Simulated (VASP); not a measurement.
Write the native input for VASP 6.6.1 that does the following.

```yaml
Task: relaxation of cell and atoms
Functional: r2SCAN
Potentials_or_basis: VASP PAW PBE potentials, release 64 (Cd, Pd)
Cutoff: 600 eV
k_mesh: 8 × 8 × 6
Occupations: methfessel-paxton, width 0.1 eV
Spin: no spin polarisation
Dipole_correction: no
Further_INCAR_settings: ALGO = Normal; EDIFF = 1e-07; IBRION = 2; EDIFFG = -0.02; NSW = 80; ISIF = 3
```

CdPd:

```xyz
2
Lattice="2.9100 0.0000 0.0000 0.0000 2.9100 0.0000 0.0000 0.0000 3.9285" Properties=species:S:1:pos:R:3 pbc="T T T"
Cd    0.0000    0.0000    0.0000
Pd    1.4550    1.4550    1.9643
```

One way to write it, as run:

POSCAR

```
CdPd
1.0
    2.9100000000      0.0000000000      0.0000000000
    0.0000000000      2.9100000000      0.0000000000
    0.0000000000      0.0000000000      3.9285000000
Cd Pd
1 1
Direct
    0.0000000000      0.0000000000      0.0000000000
    0.5000000000      0.5000000000      0.5000000000
```

INCAR.step1

```
SYSTEM = CdPd
ALGO = Normal
EDIFF = 1E-4
ENCUT = 600
GGA = PE
ISMEAR = 1
LASPH = .True.
LCHARG = .False.
LREAL = .False.
LWAVE = .True.
NELM = 80
PREC = Accurate
SIGMA = 0.1
```

INCAR.step2

```
SYSTEM = CdPd
ALGO = Normal
EDIFF = 1E-7
EDIFFG = -0.02
ENCUT = 600
IBRION = 2
ISIF = 3
ISMEAR = 1
ISTART = 1
LASPH = .True.
LCHARG = .False.
LMIXTAU = .True.
LREAL = .False.
LWAVE = .False.
METAGGA = R2SCAN
NELM = 80
NSW = 80
PREC = Accurate
SIGMA = 0.1
```

KPOINTS

```
k-points
0
Gamma
  8 8 6
  0 0 0
```

Potentials or basis: VASP PAW PBE potentials, release 64 (Cd, Pd).

Launch:

```console
$ cat potpaw_PBE.64/Cd/POTCAR potpaw_PBE.64/Pd/POTCAR > POTCAR
$ cp INCAR.step1 INCAR
$ mpirun -np 1 vasp_std > vasp.out
$ cp INCAR.step2 INCAR
$ mpirun -np 1 vasp_std > vasp.out
```

Results of the run:

| Quantity | Value |
| --- | --- |
| Relaxed volume | 17.05 Å³/atom |
| Relaxed cell | a = 3.030 Å, b = 3.030 Å, c = 3.713 Å, α = 90.00°, β = 90.00°, γ = 90.00° |
| Space group after relaxing (to 0.1 Å) | P4/mmm (No. 123) |
| Energy gained by relaxing | 26.3 meV/atom |
| Ionic steps | 8 |
| Pressure after relaxing | 0.0 GPa |
| Band gap on the k mesh | zero (bands 11 and 12 overlap by 5.86 eV) |

Caveat: the PAW data sets were made with another functional, which shifts forces and pressure a little.

Wall time 6.5 min on 1 thread of AMD EPYC 9R45 96-Core Processor (Zen 5), with other jobs on the host, peak memory 0.16 GiB.
